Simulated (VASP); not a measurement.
# TePd (zincblende type) in VASP: further runs, part 3 of 3

VASP 6.6.1. The steps go on from the part before.

## (4) Relaxation of cell and atoms, PBE

This run uses another cell than the first one, of 30.70 Å³/atom.

INCAR reads:

```
SYSTEM = TePd
  ALGO = Normal
  EDIFF = 1E-7
  EDIFFG = -0.005
  ENCUT = 500
  GGA = PE
  GGA_COMPAT = .False.
  IBRION = 2
  ISIF = 3
  ISMEAR = -1
  LASPH = .True.
  LCHARG = .False.
  LREAL = .False.
  LWAVE = .False.
  NELM = 120
  NELMIN = 4
  NSW = 100
  PREC = Accurate
  SIGMA = 0.08
```

KPOINTS reads:

```
k-points
0
Gamma
  11 11 11
  0 0 0
```

POSCAR reads:

```
TePd
1.0
    0.0000000000      3.1312775184      3.1312775184
    3.1312775184      0.0000000000      3.1312775184
    3.1312775184      3.1312775184      0.0000000000
Pd Te
1 1
Direct
    0.0000000000      0.0000000000      0.0000000000
    0.2500000000      0.2500000000      0.2500000000
```

Potentials or basis: VASP PAW PBE potentials, release 64 (Pd, Te).

Command:

```console
> cat potpaw_PBE.64/Pd/POTCAR potpaw_PBE.64/Te/POTCAR > POTCAR
> mpirun -np 1 vasp_std > vasp.out
```

OUTCAR:

```text
SYSTEM = TePd
   EDIFF = 1E-7
   EDIFFG = -0.005
   ENCUT = 500
   GGA = PE
   IBRION = 2
   ISIF = 3
   ISMEAR = -1
   LASPH = .True.
   LREAL = .False.
   NELM = 120
   NELMIN = 4
   NSW = 100
   PREC = Accurate

 ion  position               nearest neighbor table
   1  0.000  0.000  0.000-   2 2.71   2 2.71   2 2.71   2 2.71
   2  0.250  0.250  0.250-   1 2.71   1 2.71   1 2.71   1 2.71

  LATTYP: Found a face centered cubic cell.
 ALAT       =     6.2625550368

  Lattice vectors:

 A1 = (   0.0000000000,   3.1312775184,   3.1312775184)
 A2 = (   3.1312775184,   0.0000000000,   3.1312775184)
 A3 = (   3.1312775184,   3.1312775184,   0.0000000000)

Analysis of symmetry for initial positions (statically):
=====================================================================
 Subroutine PRICEL returns:
 Original cell was already a primitive cell.

 Routine SETGRP: Setting up the symmetry group for a
 face centered cubic supercell.

 Subroutine GETGRP returns: Found 24 space group operations
 (whereof 24 operations were pure point group operations)
 out of a pool of 48 trial point group operations.

The static configuration has the point symmetry T_d .

Analysis of symmetry for dynamics (positions and initial velocities):
=====================================================================
 Subroutine PRICEL returns:
 Original cell was already a primitive cell.

 Routine SETGRP: Setting up the symmetry group for a
 face centered cubic supercell.

 Subroutine GETGRP returns: Found 24 space group operations
 (whereof 24 operations were pure point group operations)
 out of a pool of 48 trial point group operations.

The dynamic configuration has the point symmetry T_d .

 Subroutine INISYM returns: Found 24 space group operations
 (whereof 24 operations are pure point group operations),
 and found     1 'primitive' translations

----------------------------------------------------------------------------------------

                                     Primitive cell

  volume of cell :      61.4037

  direct lattice vectors                    reciprocal lattice vectors
     0.000000000  3.131277518  3.131277518    -0.159679235  0.159679235  0.159679235
     3.131277518  0.000000000  3.131277518     0.159679235 -0.159679235  0.159679235
     3.131277518  3.131277518  0.000000000     0.159679235  0.159679235 -0.159679235

  length of vectors
     4.428295134  4.428295134  4.428295134     0.276572549  0.276572549  0.276572549

  position of ions in fractional coordinates (direct lattice)
     0.000000000  0.000000000  0.000000000
     0.250000000  0.250000000  0.250000000

  ion indices of the primitive-cell ions
   primitive index   ion index
                 1           1
                 2           2

----------------------------------------------------------------------------------------

 KPOINTS: k-points

Automatic generation of k-mesh.
 Grid dimensions read from file:
 generate k-points for:   11   11   11

 Generating k-lattice:

  Cartesian coordinates                     Fractional coordinates (reciprocal lattice)
    -0.014516294  0.014516294  0.014516294     0.090909091  0.000000000  0.000000000
     0.014516294 -0.014516294  0.014516294     0.000000000  0.090909091  0.000000000
     0.014516294  0.014516294 -0.014516294     0.000000000  0.000000000  0.090909091

  Length of vectors
     0.025142959  0.025142959  0.025142959

  Shift w.r.t. Gamma in fractional coordinates (k-lattice)
     0.000000000  0.000000000  0.000000000

 Subroutine IBZKPT returns following result:
 ===========================================

 Found     56 irreducible k-points:

 Following reciprocal coordinates:
            Coordinates               Weight
  0.000000  0.000000  0.000000      1.000000
  0.090909  0.000000  0.000000      8.000000
  0.181818  0.000000  0.000000      8.000000
  0.272727  0.000000  0.000000      8.000000
  0.363636  0.000000  0.000000      8.000000
  0.454545  0.000000  0.000000      8.000000
[... 16 lines left out ...]
 -0.272727  0.181818  0.000000     24.000000
 -0.181818  0.181818  0.000000     12.000000
 [... further k-points ...]
   k-points           NKPTS =     56   k-points in BZ     NKDIM =     56   number of bands    NBANDS=     12
   number of dos      NEDOS =    301   number of ions     NIONS =      2
   total plane-waves  NPLWV =  32768
   dimension x,y,z NGX =    32 NGY =   32 NGZ =   32
   dimension x,y,z NGXF=    64 NGYF=   64 NGZF=   64
   ions per type =               1   1
   NGX,Y,Z   is equivalent  to a cutoff of  12.01, 12.01, 12.01 a.u.
   NGXF,Y,Z  is equivalent  to a cutoff of  24.03, 24.03, 24.03 a.u.
 SYSTEM =  TePd
   PREC   = accura    normal or accurate (medium, high low for compatibility)
   ISTART =      0    job   : 0-new  1-cont  2-samecut
   ICHARG =      2    charge: 1-file 2-atom 10-const
   ISPIN  =      1    spin polarized calculation?
   LNONCOLLINEAR =      F non collinear calculations
   LSORBIT =      F    spin-orbit coupling
   LASPH  =      T    aspherical Exc in radial PAW
   ENCUT  =  500.0 eV  36.75 Ry    6.06 a.u.   8.07  8.07  8.07*2*pi/ulx,y,z
   NELM   =    120;   NELMIN=  4; NELMDL= -5     # of ELM steps
   EDIFF  = 0.1E-06   stopping-criterion for ELM
   LREAL  =      F    real-space projection
   EDIFFG = -.5E-02   stopping-criterion for IOM
   NSW    =    100    number of steps for IOM
   IBRION =      2    ionic relax: 0-MD 1-quasi-New 2-CG
   NFREE  =      1    steps in history (QN), initial steepest desc. (CG)
   ISIF   =      3    stress and relaxation
   ISYM   =      2    0-nonsym 1-usesym 2-fastsym
   POTIM  = 0.5000    time-step for ionic-motion
   TEBEG  =    0.0;   TEEND  =   0.0 temperature during run
   PSTRESS=    0.0 pullay stress
   NELECT =      16.0000    total number of electrons
   NUPDOWN=      -1.0000    fix difference up-down
   EMIN   =  10.00;   EMAX   =-10.00  energy-range for DOS
   EFERMI =   0.00;   METHOD = LEGACY
   ISMEAR =    -1;   SIGMA  =   0.08  broadening in eV -4-tet -1-fermi 0-gaus
   EFERMI_NEDOS =   21; number of points for ismear=-14 and -15
   IALGO  =     38    algorithm
   IMIX   =      4    mixing-type and parameters
     AMIX     =   0.40;   BMIX     =  1.00
     AMIX_MAG =   1.60;   BMIX_MAG =  1.00
  volume/ion in A,a.u.               =      30.70       207.19
  Fermi-wavevector in a.u.,A,eV,Ry     =   1.045643  1.975978 14.876181  1.093368
  Thomas-Fermi vector in A             =   2.180447
   LORBIT       =      0    0 simple, 1 ext, 2 COOP (PROOUT), +10 PAW based schemes
   GGA     = PE    functional components
   LHFCALC =     F    Hartree Fock is set to
   AEXX    =    0.0000 exact exchange contribution
   IVDW    =     0    specifies the selected vdW correction
   LEPSILON=     F    determine dielectric tensor
   LRPA    =     F    only Hartree local field effects (RPA)
 conjugate gradient relaxation of ions
 non-spin polarized calculation
  energy-cutoff  :      500.00
  volume of cell :       61.40
 maximum number of plane-waves:      1584
   NGX = 17   NGY = 17   NGZ = 17

--------------------------------------- Ionic step        1  -------------------------------------------

 number of electron      15.9999995 magnetization

 Free energy of the ion-electron system (eV)
  ---------------------------------------------------
  ext. energy  EPLUGINS =         0.00000000
  ---------------------------------------------------
  free energy    TOTEN  =        -8.58186839 eV

  energy without entropy =       -8.53866911  energy(sigma->0) =       -8.56026875

 E-fermi :   4.3479     XC(G=0):  -9.0822

 val. band max:        4.3314698078   @ k =   0.4545   0.1818   0.0000
 cond. band min:       4.3633894376   @ k =  -0.1818   0.1818   0.0000
 fundamental gap:      0.0319196299
 Fermi energy:         4.3478747311

 k-point     1 :       0.0000    0.0000    0.0000
  band No.  band energies     occupation
      1      -7.2029      2.00000
      2       0.5880      2.00000
      3       0.5880      2.00000
      4       0.5880      2.00000
      5       2.0969      2.00000
      6       2.0969      2.00000
      7       6.1435      0.00000
      8       6.1435      0.00000
      9       6.1435      0.00000
     10       6.8292      0.00000
     11      10.3801      0.00000
     12      10.3801      0.00000
[... 414 lines left out ...]
  energy  without entropy=       -8.6342479135  energy(sigma->0) =       -8.65226230

--------------------------------------- Ionic step        3  -------------------------------------------

 number of electron      15.9999999 magnetization

 Free energy of the ion-electron system (eV)
  ---------------------------------------------------
  ext. energy  EPLUGINS =         0.00000000
  ---------------------------------------------------
  free energy    TOTEN  =        -8.69856172 eV

  energy without entropy =       -8.66042402  energy(sigma->0) =       -8.67949287

 E-fermi :   5.5219     XC(G=0):  -9.5849

 val. band max:        5.5194600994   @ k =   0.4545   0.1818   0.0000
 cond. band min:       5.5528792861   @ k =  -0.3636   0.2727   0.0909
 fundamental gap:      0.0334191867
 Fermi energy:         5.5219072999

 k-point     1 :       0.0000    0.0000    0.0000
  band No.  band energies     occupation
      1      -6.5370      2.00000
      2       1.2413      2.00000
      3       1.2413      2.00000
      4       1.2413      2.00000
      5       2.9019      2.00000
      6       2.9019      2.00000
      7       7.6743      0.00000
      8       7.6743      0.00000
      9       7.6743      0.00000
     10       8.3694      0.00000
     11      11.6414      0.00000
     12      11.6414      0.00000
[... 374 lines left out ...]
  FREE ENERGIE OF THE ION-ELECTRON SYSTEM (eV)
  ---------------------------------------------------
  free  energy   TOTEN  =        -8.6985617203 eV

  energy  without entropy=       -8.6604240229  energy(sigma->0) =       -8.67949287

 reached required accuracy - stopping structural energy minimisation
```

OSZICAR:

```text
N       E                     dE             d eps       ncg     rms          rms(c)
DAV:   1     0.729157908358E+02    0.72916E+02   -0.64140E+03  1344   0.107E+03
DAV:   2    -0.578497340121E+01   -0.78701E+02   -0.72413E+02  1488   0.205E+02
DAV:   3    -0.861844724317E+01   -0.28335E+01   -0.27961E+01  1580   0.413E+01
DAV:   4    -0.866305580949E+01   -0.44609E-01   -0.44597E-01  1968   0.538E+00
[... 35 lines left out ...]
DAV:   7    -0.869855930525E+01    0.25677E-04   -0.64641E-05  1412   0.802E-02    0.240E-02
DAV:   8    -0.869856219806E+01   -0.28928E-05   -0.11349E-05  1488   0.219E-02    0.100E-02
DAV:   9    -0.869856192893E+01    0.26913E-06   -0.14523E-06  1504   0.100E-02    0.490E-03
DAV:  10    -0.869856175821E+01    0.17072E-06   -0.15020E-07  1012   0.389E-03    0.692E-04
DAV:  11    -0.869856172034E+01    0.37873E-07   -0.84823E-09   708   0.807E-04
   3 F= -.86985617E+01 E0= -.86794929E+01  d E =-.116693E+00
```

CONTCAR:

```text
TePd
   1.00000000000000
    -0.0000000000000000    3.0227353962797094    3.0227353962797094
     3.0227353962797094    0.0000000000000000    3.0227353962797094
     3.0227353962797094    3.0227353962797094    0.0000000000000000
  Pd              Te
     1     1
Direct
     0.0000000000000000    0.0000000000000000    0.0000000000000000
     0.2500000000000000    0.2500000000000000    0.2500000000000000

  0.00000000E+00  0.00000000E+00  0.00000000E+00
  0.00000000E+00  0.00000000E+00  0.00000000E+00
```

Wall time 2.5 min (1 thread of Intel Xeon 8481C, shared host); peak memory 0.22 GiB.

Results:

* Free energy: -8.6986 eV
* Relaxed volume: 27.62 Å³/atom
* Relaxed cell: a = 4.275 Å, b = 4.275 Å, c = 4.275 Å, α = 60.00°, β = 60.00°, γ = 60.00°
* Space group after relaxing (to 0.1 Å): F-43m (No. 216)
* Energy gained by relaxing: 58.3 meV/atom
* Ionic steps: 3
* Pressure after relaxing: 0.0 GPa
* Band gap on the k mesh: zero (bands 8 and 9 overlap by 3.19 eV)

Step by step:
```csv
step,energy change (eV),largest force (eV/Å),pressure (GPa),volume (Å³)
1,0.0000,0.0000,-5.42,61.40
2,-0.0884,0.0000,3.68,52.63
3,-0.1167,0.0000,-0.01,55.24
```

Final structure:
```
Pd Te
1.0
     0.00000    3.02274    3.02274
     3.02274    0.00000    3.02274
     3.02274    3.02274    0.00000
Pd Te
1 1
Direct
  0.00000 0.00000 0.00000
  0.25000 0.25000 0.25000
```

Caveat: spin-orbit coupling is left out, which moves the levels of the heavy elements.

## (5) The runs side by side

| task | spin | cell | gap on the mesh (eV) | pressure (GPa) |
| --- | --- | --- | --- | --- |
| single point | non-collinear, zero start, SOC | a = 4.279 Å, angles 60.0°, 2 atoms, atomic positions A | - | 0.0 |
| single point | off | a = 4.279 Å, angles 60.0°, 2 atoms, atomic positions B | none | -0.1 |
| relaxation of cell and atoms | off | relaxed from a = 4.428 Å, angles 60.0°, 2 atoms, atomic positions A | none | 0.0 |

Alike in all rows: level PBE; potentials or basis VASP PAW PBE potentials, release 64 (Pd, Te); k mesh 11 × 11 × 11; cutoff (eV) 500; smearing fermi-dirac 0.08 eV.

Caveats: spin-orbit coupling is left out, which moves the levels of the heavy elements (at least some runs).

Absolute energies hang on the potentials; compare differences alone.

The gap in the log of VASP goes by the Fermi energy; the results here count the filled bands.